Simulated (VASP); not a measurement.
A periodic (001) film of C (diamond) under biaxial in-plane strain, normal axis and ions relaxed with LDA. Gaps from LDA in VASP (PAW), over mesh and path in the film cell's folded zone.

| strain (%) | gap (eV) |
|---|---|
| -1 | 4.050 |
| +0 | 4.138 |
| +1 | 3.770 |

Take the slope on the side of tension and predict the gap at +3 %.

The slope is -0.368 eV per cent, which gives 4.138 + (-0.368)(+3) = 3.03 eV. The run gave 3.08 eV, +0.05 eV from the line.

The compound is C in the diamond structure.
